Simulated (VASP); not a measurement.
# LaBi (P4/mmm) in VASP: further runs

LaBi is run at these levels: PBE; tasks: single point.

All numbers are computed with VASP 6.6.1; they aren't measurements. Logs are shortened: lines on timing, memory, paths and dates and some standing lists are left out, and cuts for length are marked.

## 1. The cell of the first run

The structure is tetragonal, space group P4/mmm (No. 123). The conventional cell has a = 4.334 Å, b = 4.334 Å, c = 3.566 Å, α = 90.00°, β = 90.00°, γ = 90.00°. La (site symmetry 4/mmm) has 8 Bi at 3.55 Å and 6 La at 3.57 to 4.33 Å within 4.7 Å. Within 4.7 Å of Bi (site symmetry 4/mmm) lie 8 La at 3.55 Å and 6 Bi at 3.57 to 4.33 Å.

## 2. Single point, PBE (33.49 Å³/atom)

Contents of INCAR:

```
SYSTEM = LaBi
ALGO = Normal
EDIFF = 1E-6
ENCUT = 500
GGA = PE
GGA_COMPAT = .False.
ISIF = 2
ISMEAR = 0
LASPH = .True.
LCHARG = .False.
LMAXMIX = 6
LREAL = .False.
LWAVE = .False.
NBANDS = 20
NELM = 200
PREC = Accurate
SIGMA = 0.1
```

Contents of KPOINTS:

```
k-points
0
Gamma
  14 14 16
  0 0 0
```

Contents of POSCAR:

```
LaBi
1.0
    4.3341648007      0.0000000000      0.0000000000
    0.0000000000      4.3341648007      0.0000000000
    0.0000000000      0.0000000000      3.5658298771
La Bi
1 1
Direct
    0.0000000000      0.0000000000      0.0000000000
    0.5000000000      0.5000000000      0.5000000000
```

Potentials or basis: VASP PAW PBE potentials, release 64 (La, Bi_d).

Command:

```console
$ cat potpaw_PBE.64/La/POTCAR potpaw_PBE.64/Bi_d/POTCAR > POTCAR
$ mpirun -np 1 vasp_std > vasp.out
```

OUTCAR:

```text
SYSTEM = LaBi
   EDIFF = 1E-6
   ENCUT = 500
   GGA = PE
   ISIF = 2
   ISMEAR = 0
   LASPH = .True.
   LREAL = .False.
   NELM = 200
   PREC = Accurate

 ion  position               nearest neighbor table
   1  0.000  0.000  0.000-   2 3.55   2 3.55   2 3.55   2 3.55   2 3.55   2 3.55   2 3.55   2 3.55

   2  0.500  0.500  0.500-   1 3.55   1 3.55   1 3.55   1 3.55   1 3.55   1 3.55   1 3.55   1 3.55

  LATTYP: Found a simple tetragonal cell.
 ALAT       =     4.3341648007
 C/A-ratio  =     0.8227259555

  Lattice vectors:

 A1 = (   4.3341648007,   0.0000000000,   0.0000000000)
 A2 = (   0.0000000000,   4.3341648007,   0.0000000000)
 A3 = (   0.0000000000,   0.0000000000,   3.5658298771)

Analysis of symmetry for initial positions (statically):
=====================================================================
 Subroutine PRICEL returns:
 Original cell was already a primitive cell.

 Routine SETGRP: Setting up the symmetry group for a
 simple tetragonal supercell.

 Subroutine GETGRP returns: Found 16 space group operations
 (whereof 16 operations were pure point group operations)
 out of a pool of 16 trial point group operations.

The static configuration has the point symmetry D_4h.

Analysis of symmetry for dynamics (positions and initial velocities):
=====================================================================
 Subroutine PRICEL returns:
 Original cell was already a primitive cell.

 Routine SETGRP: Setting up the symmetry group for a
 simple tetragonal supercell.

 Subroutine GETGRP returns: Found 16 space group operations
 (whereof 16 operations were pure point group operations)
 out of a pool of 16 trial point group operations.

The dynamic configuration has the point symmetry D_4h.

 Subroutine INISYM returns: Found 16 space group operations
 (whereof 16 operations are pure point group operations),
 and found     1 'primitive' translations

----------------------------------------------------------------------------------------

                                     Primitive cell

  volume of cell :      66.9841

  direct lattice vectors                    reciprocal lattice vectors
     4.334164801  0.000000000  0.000000000     0.230724960  0.000000000  0.000000000
     0.000000000  4.334164801  0.000000000     0.000000000  0.230724960  0.000000000
     0.000000000  0.000000000  3.565829877     0.000000000  0.000000000  0.280439627

  length of vectors
     4.334164801  4.334164801  3.565829877     0.230724960  0.230724960  0.280439627

  position of ions in fractional coordinates (direct lattice)
     0.000000000  0.000000000  0.000000000
     0.500000000  0.500000000  0.500000000

  ion indices of the primitive-cell ions
   primitive index   ion index
                 1           1
                 2           2

----------------------------------------------------------------------------------------

 KPOINTS: k-points

Automatic generation of k-mesh.
 Grid dimensions read from file:
 generate k-points for:   14   14   16

 Generating k-lattice:

  Cartesian coordinates                     Fractional coordinates (reciprocal lattice)
     0.016480354  0.000000000  0.000000000     0.071428571  0.000000000  0.000000000
     0.000000000  0.016480354  0.000000000     0.000000000  0.071428571  0.000000000
     0.000000000  0.000000000  0.017527477     0.000000000  0.000000000  0.062500000

  Length of vectors
     0.016480354  0.016480354  0.017527477

  Shift w.r.t. Gamma in fractional coordinates (k-lattice)
     0.000000000  0.000000000  0.000000000

 Subroutine IBZKPT returns following result:
 ===========================================

 Found    324 irreducible k-points:

 Following reciprocal coordinates:
            Coordinates               Weight
  0.000000  0.000000  0.000000      1.000000
  0.071429  0.000000  0.000000      4.000000
  0.142857  0.000000  0.000000      4.000000
  0.214286  0.000000  0.000000      4.000000
  0.285714  0.000000  0.000000      4.000000
  0.357143  0.000000  0.000000      4.000000
[... 16 lines left out ...]
  0.285714  0.214286  0.000000      8.000000
  0.357143  0.214286  0.000000      8.000000
 [... further k-points ...]
   k-points           NKPTS =    324   k-points in BZ     NKDIM =    324   number of bands    NBANDS=     20
   number of dos      NEDOS =    301   number of ions     NIONS =      2
   total plane-waves  NPLWV =  28672
   dimension x,y,z NGX =    32 NGY =   32 NGZ =   28
   dimension x,y,z NGXF=    64 NGYF=   64 NGZF=   56
   ions per type =               1   1
   NGX,Y,Z   is equivalent  to a cutoff of  12.27, 12.27, 13.05 a.u.
   NGXF,Y,Z  is equivalent  to a cutoff of  24.55, 24.55, 26.11 a.u.
 SYSTEM =  LaBi
   PREC   = accura    normal or accurate (medium, high low for compatibility)
   ISTART =      0    job   : 0-new  1-cont  2-samecut
   ICHARG =      2    charge: 1-file 2-atom 10-const
   ISPIN  =      1    spin polarized calculation?
   LNONCOLLINEAR =      F non collinear calculations
   LSORBIT =      F    spin-orbit coupling
   LASPH  =      T    aspherical Exc in radial PAW
   ENCUT  =  500.0 eV  36.75 Ry    6.06 a.u.   7.90  7.90  6.50*2*pi/ulx,y,z
   NELM   =    200;   NELMIN=  2; NELMDL= -5     # of ELM steps
   EDIFF  = 0.1E-05   stopping-criterion for ELM
   LREAL  =      F    real-space projection
   EDIFFG = 0.1E-04   stopping-criterion for IOM
   NSW    =      0    number of steps for IOM
   IBRION =     -1    ionic relax: 0-MD 1-quasi-New 2-CG
   NFREE  =      0    steps in history (QN), initial steepest desc. (CG)
   ISIF   =      2    stress and relaxation
   ISYM   =      2    0-nonsym 1-usesym 2-fastsym
   POTIM  = 0.5000    time-step for ionic-motion
   TEBEG  =    0.0;   TEEND  =   0.0 temperature during run
   PSTRESS=    0.0 pullay stress
   NELECT =      26.0000    total number of electrons
   NUPDOWN=      -1.0000    fix difference up-down
   EMIN   =  10.00;   EMAX   =-10.00  energy-range for DOS
   EFERMI =   0.00;   METHOD = LEGACY
   ISMEAR =     0;   SIGMA  =   0.10  broadening in eV -4-tet -1-fermi 0-gaus
   EFERMI_NEDOS =   21; number of points for ismear=-14 and -15
   IALGO  =     38    algorithm
   IMIX   =      4    mixing-type and parameters
     AMIX     =   0.40;   BMIX     =  1.00
     AMIX_MAG =   1.60;   BMIX_MAG =  1.00
  volume/ion in A,a.u.               =      33.49       226.02
  Fermi-wavevector in a.u.,A,eV,Ry     =   1.194196  2.256702 19.403310  1.426103
  Thomas-Fermi vector in A             =   2.330192
   LORBIT       =      0    0 simple, 1 ext, 2 COOP (PROOUT), +10 PAW based schemes
   GGA     = PE    functional components
   LHFCALC =     F    Hartree Fock is set to
   AEXX    =    0.0000 exact exchange contribution
   IVDW    =     0    specifies the selected vdW correction
   LEPSILON=     F    determine dielectric tensor
   LRPA    =     F    only Hartree local field effects (RPA)
 non-spin polarized calculation
 Gauss-broadening in eV      SIGMA  =   0.10
  energy-cutoff  :      500.00
  volume of cell :       66.98
 maximum number of plane-waves:      1720
 NGX is ok and might be reduce to    32
   NGX = 15   NGY = 15   NGZ = 13

 number of electron      26.0000005 magnetization

 Free energy of the ion-electron system (eV)
  ---------------------------------------------------
  ext. energy  EPLUGINS =         0.00000000
  ---------------------------------------------------
  free energy    TOTEN  =       -10.53498102 eV

  energy without entropy =      -10.53062934  energy(sigma->0) =      -10.53280518

 E-fermi :   8.1540     XC(G=0):  -9.9192

 val. band max:        8.1461982245   @ k =   0.4286   0.3571   0.1250
 cond. band min:       8.1620822227   @ k =   0.5000   0.1429   0.1250
 fundamental gap:      0.0158839982
 Fermi energy:         8.1539720871

 k-point     1 :       0.0000    0.0000    0.0000
  band No.  band energies     occupation
      1     -25.0751      2.00000
      2     -14.2343      2.00000
      3     -14.1454      2.00000
      4     -14.1454      2.00000
      5     -14.1040      2.00000
      6     -14.0954      2.00000
[... 12 lines left out ...]
     19       9.8324      0.00000
     20      10.1955      0.00000

 k-point     2 :       0.0714    0.0000    0.0000
  band No.  band energies     occupation
      1     -25.0744      2.00000
      2     -14.2341      2.00000
      3     -14.1457      2.00000
      4     -14.1454      2.00000
      5     -14.1046      2.00000
      6     -14.0948      2.00000
[... 12 lines left out ...]
     19       9.8315      0.00000
     20      10.0536      0.00000

 k-point     3 :       0.1429    0.0000    0.0000
  band No.  band energies     occupation
      1     -25.0727      2.00000
      2     -14.2335      2.00000
      3     -14.1465      2.00000
      4     -14.1453      2.00000
      5     -14.1064      2.00000
      6     -14.0931      2.00000
[... 12 lines left out ...]
     19       9.8292      0.00000
     20       9.9302      0.00000

 k-point     4 :       0.2143    0.0000    0.0000
  band No.  band energies     occupation
      1     -25.0701      2.00000
      2     -14.2327      2.00000
      3     -14.1478      2.00000
      4     -14.1452      2.00000
      5     -14.1088      2.00000
      6     -14.0905      2.00000
[... 12 lines left out ...]
     19       9.8259      0.00000
     20       9.8716      0.00000

 k-point     5 :       0.2857    0.0000    0.0000
  band No.  band energies     occupation
      1     -25.0673      2.00000
      2     -14.2318      2.00000
      3     -14.1491      2.00000
      4     -14.1451      2.00000
      5     -14.1116      2.00000
      6     -14.0877      2.00000
[... 12 lines left out ...]
     19       9.8222      0.00000
     20       9.8455      0.00000
[... 353 lines left out ...]
      6     -14.0801      2.00000
[... 12 lines left out ...]
     19       9.8289      0.00000
     20       9.9787      0.00000

 k-point    22 :       0.2143    0.2143    0.0000
  band No.  band energies     occupation
      1     -25.0655      2.00000
      2     -14.2310      2.00000
      3     -14.1478      2.00000
      4     -14.1469      2.00000
      5     -14.1106      2.00000
      6     -14.0854      2.00000
[... 12 lines left out ...]
     19       9.8134      0.00000
     20       9.8498      0.00000

 k-point    23 :       0.2857    0.2143    0.0000
  band No.  band energies     occupation
      1     -25.0628      2.00000
      2     -14.2301      2.00000
      3     -14.1486      2.00000
      4     -14.1469      2.00000
      5     -14.1116      2.00000
      6     -14.0825      2.00000
[... 12 lines left out ...]
     19       9.8252      0.00000
     20       9.8715      0.00000

 k-point    24 :       0.3571    0.2143    0.0000
  band No.  band energies     occupation
      1     -25.0604      2.00000
      2     -14.2293      2.00000
      3     -14.1496      2.00000
      4     -14.1468      2.00000
      5     -14.1125      2.00000
      6     -14.0798      2.00000
[... 12 lines left out ...]
     19       9.8352      0.00000
     20       9.9042      0.00000

 [... further k-points ...]
[... 5 lines left out ...]
  --------------------------------------------------------------------------------------
  -------------------------------------------------------------------------------------
  Total       -0.6111020     -0.6111020     -0.6063499      0.0000000      0.0000000      0.0000000
  in kB      -14.6168164    -14.6168164    -14.5031539      0.0000000      0.0000000      0.0000000
  external PRESSURE =     -14.5789289 kB  Pullay stress =       0.0000000 kB

 VOLUME and BASIS-vectors are now :
 -----------------------------------------------------------------------------
  energy-cutoff  :      500.00
  volume of cell :       66.98
      direct lattice vectors                 reciprocal lattice vectors
     4.334164801  0.000000000  0.000000000     0.230724960  0.000000000  0.000000000
     0.000000000  4.334164801  0.000000000     0.000000000  0.230724960  0.000000000
     0.000000000  0.000000000  3.565829877     0.000000000  0.000000000  0.280439627

 POSITION                                       TOTAL-FORCE (eV/Angst)
 -----------------------------------------------------------------------------------
      0.00000      0.00000      0.00000         0.000000      0.000000      0.000000
      2.16708      2.16708      1.78291         0.000000      0.000000      0.000000
 -----------------------------------------------------------------------------------
    total drift:                                0.000000     -0.000000     -0.000000

  FREE ENERGIE OF THE ION-ELECTRON SYSTEM (eV)
  ---------------------------------------------------
  free  energy   TOTEN  =       -10.5349810191 eV

  energy  without entropy=      -10.5306293446  energy(sigma->0) =      -10.53280518
```

It took 7.6 min on 1 thread of Intel Xeon 8259CL, shared host; peak memory 0.57 GiB.

Results:

* Free energy: -10.5350 eV
* Pressure: -1.5 GPa
* Band gap on the k mesh: zero (bands 13 and 14 overlap by 0.71 eV)

Caveat: spin-orbit coupling is left out, which moves the levels of the heavy elements.

## 3. Single point, PBE (34.47 Å³/atom)

This run uses another cell than the first one, of 34.47 Å³/atom.

Contents of INCAR:

```
PREC = Accurate ; ENCUT = 500
EDIFF = 1E-6 ; ISMEAR = 0
SIGMA = 0.1 ; LREAL = F
LASPH = T ; NELM = 200
ALGO = Normal ; ISIF = 2
LWAVE = F ; LCHARG = F
GGA = PE ; NBANDS = 20
GGA_COMPAT = F ; LMAXMIX = 6
```

Contents of KPOINTS:

```
Automatic mesh
0
Gamma
  14 14 16
```

Contents of POSCAR:

```
LaBi
1.0
    4.3758420190      0.0000000000      0.0000000000
    0.0000000000      4.3758420190      0.0000000000
    0.0000000000      0.0000000000      3.6001188063
La Bi
1 1
Direct
    0.0000000000      0.0000000000      0.0000000000
    0.5000000000      0.5000000000      0.5000000000
```

Potentials or basis: VASP PAW PBE potentials, release 64 (La, Bi_d).

Command:

```console
$ cat potpaw_PBE.64/La/POTCAR potpaw_PBE.64/Bi_d/POTCAR > POTCAR
$ mpirun -np 1 vasp_std > vasp.out
```

OUTCAR:

```text
PREC = Accurate
   ENCUT = 500
   EDIFF = 1E-6
   ISMEAR = 0
   LREAL = F
   LASPH = T
   NELM = 200
   ISIF = 2
   GGA = PE

 ion  position               nearest neighbor table
   1  0.000  0.000  0.000-   2 3.58   2 3.58   2 3.58   2 3.58   2 3.58   2 3.58   2 3.58   2 3.58

   2  0.500  0.500  0.500-   1 3.58   1 3.58   1 3.58   1 3.58   1 3.58   1 3.58   1 3.58   1 3.58

  LATTYP: Found a simple tetragonal cell.
 ALAT       =     4.3758420190
 C/A-ratio  =     0.8227259555

  Lattice vectors:

 A1 = (   4.3758420190,   0.0000000000,   0.0000000000)
 A2 = (   0.0000000000,   4.3758420190,   0.0000000000)
 A3 = (   0.0000000000,   0.0000000000,   3.6001188063)

Analysis of symmetry for initial positions (statically):
=====================================================================
 Subroutine PRICEL returns:
 Original cell was already a primitive cell.

 Routine SETGRP: Setting up the symmetry group for a
 simple tetragonal supercell.

 Subroutine GETGRP returns: Found 16 space group operations
 (whereof 16 operations were pure point group operations)
 out of a pool of 16 trial point group operations.

The static configuration has the point symmetry D_4h.

Analysis of symmetry for dynamics (positions and initial velocities):
=====================================================================
 Subroutine PRICEL returns:
 Original cell was already a primitive cell.

 Routine SETGRP: Setting up the symmetry group for a
 simple tetragonal supercell.

 Subroutine GETGRP returns: Found 16 space group operations
 (whereof 16 operations were pure point group operations)
 out of a pool of 16 trial point group operations.

The dynamic configuration has the point symmetry D_4h.

 Subroutine INISYM returns: Found 16 space group operations
[... 103 lines left out ...]
   ISIF   =      2    stress and relaxation
   ISYM   =      2    0-nonsym 1-usesym 2-fastsym
   POTIM  = 0.5000    time-step for ionic-motion
   TEBEG  =    0.0;   TEEND  =   0.0 temperature during run
   PSTRESS=    0.0 pullay stress
   NELECT =      26.0000    total number of electrons
   NUPDOWN=      -1.0000    fix difference up-down
   EMIN   =  10.00;   EMAX   =-10.00  energy-range for DOS
   EFERMI =   0.00;   METHOD = LEGACY
   ISMEAR =     0;   SIGMA  =   0.10  broadening in eV -4-tet -1-fermi 0-gaus
   EFERMI_NEDOS =   21; number of points for ismear=-14 and -15
   IALGO  =     38    algorithm
   IMIX   =      4    mixing-type and parameters
     AMIX     =   0.40;   BMIX     =  1.00
     AMIX_MAG =   1.60;   BMIX_MAG =  1.00
  volume/ion in A,a.u.               =      34.47       232.60
  Fermi-wavevector in a.u.,A,eV,Ry     =   1.182822  2.235209 19.035461  1.399067
  Thomas-Fermi vector in A             =   2.319068
   LORBIT       =      0    0 simple, 1 ext, 2 COOP (PROOUT), +10 PAW based schemes
   GGA     = PE    functional components
   LHFCALC =     F    Hartree Fock is set to
   AEXX    =    0.0000 exact exchange contribution
   IVDW    =     0    specifies the selected vdW correction
   LEPSILON=     F    determine dielectric tensor
   LRPA    =     F    only Hartree local field effects (RPA)
 non-spin polarized calculation
 Gauss-broadening in eV      SIGMA  =   0.10
  energy-cutoff  :      500.00
  volume of cell :       68.94
 maximum number of plane-waves:      1772
 NGX is ok and might be reduce to    32
   NGX = 15   NGY = 15   NGZ = 13

 number of electron      25.9999999 magnetization

 Free energy of the ion-electron system (eV)
  ---------------------------------------------------
  ext. energy  EPLUGINS =         0.00000000
  ---------------------------------------------------
  free energy    TOTEN  =       -10.50992528 eV

  energy without entropy =      -10.50546347  energy(sigma->0) =      -10.50769437

 E-fermi :   7.8532     XC(G=0):  -9.7915

 val. band max:        7.8484245147   @ k =   0.0714   0.0714   0.2500
 cond. band min:       7.8534989100   @ k =   0.0714   0.0000   0.3125
 fundamental gap:      0.0050743953
 Fermi energy:         7.8532188423

 k-point     1 :       0.0000    0.0000    0.0000
  band No.  band energies     occupation
      1     -25.4452      2.00000
      2     -14.5173      2.00000
      3     -14.4361      2.00000
      4     -14.4361      2.00000
      5     -14.3920      2.00000
      6     -14.3836      2.00000
[... 541 lines left out ...]
     19       9.4447      0.00000
     20       9.5127      0.00000

 [... further k-points ...]
[... 5 lines left out ...]
  --------------------------------------------------------------------------------------
  -------------------------------------------------------------------------------------
  Total       -1.1479857     -1.1479857     -1.1495265      0.0000000      0.0000000      0.0000000
  in kB      -26.6812981    -26.6812981    -26.7171094      0.0000000      0.0000000      0.0000000
  external PRESSURE =     -26.6932352 kB  Pullay stress =       0.0000000 kB

 VOLUME and BASIS-vectors are now :
 -----------------------------------------------------------------------------
  energy-cutoff  :      500.00
  volume of cell :       68.94
      direct lattice vectors                 reciprocal lattice vectors
     4.375842019  0.000000000  0.000000000     0.228527446  0.000000000  0.000000000
     0.000000000  4.375842019  0.000000000     0.000000000  0.228527446  0.000000000
     0.000000000  0.000000000  3.600118806     0.000000000  0.000000000  0.277768611

 POSITION                                       TOTAL-FORCE (eV/Angst)
 -----------------------------------------------------------------------------------
      0.00000      0.00000      0.00000         0.000000      0.000000      0.000000
      2.18792      2.18792      1.80006         0.000000      0.000000      0.000000
 -----------------------------------------------------------------------------------
    total drift:                                0.000000     -0.000000     -0.000000

  FREE ENERGIE OF THE ION-ELECTRON SYSTEM (eV)
  ---------------------------------------------------
  free  energy   TOTEN  =       -10.5099252757 eV

  energy  without entropy=      -10.5054634714  energy(sigma->0) =      -10.50769437
```

stdout:

```text
POSCAR found type information on POSCAR LaBi
 POSCAR found :  2 types and       2 ions
 scaLAPACK will be used
 LDA part: xc-table for (Slater+PW92), standard interpolation
 POSCAR, INCAR and KPOINTS ok, starting setup
 FFT: planning ... GRIDC
 FFT: planning ... GRID_SOFT
 FFT: planning ... GRID
 WAVECAR not read
 entering main loop
```

It took 7.3 min on 1 thread of Intel Xeon 8259CL, shared host; peak memory 0.58 GiB.

Results:

```
Free energy            : -10.5099 eV
Pressure               : -2.7 GPa
Band gap on the k mesh : zero (bands 13 and 14 overlap by 0.69 eV)
```

Caveat: spin-orbit coupling is left out, which moves the levels of the heavy elements.

(Part 1 of 2 ends here.)
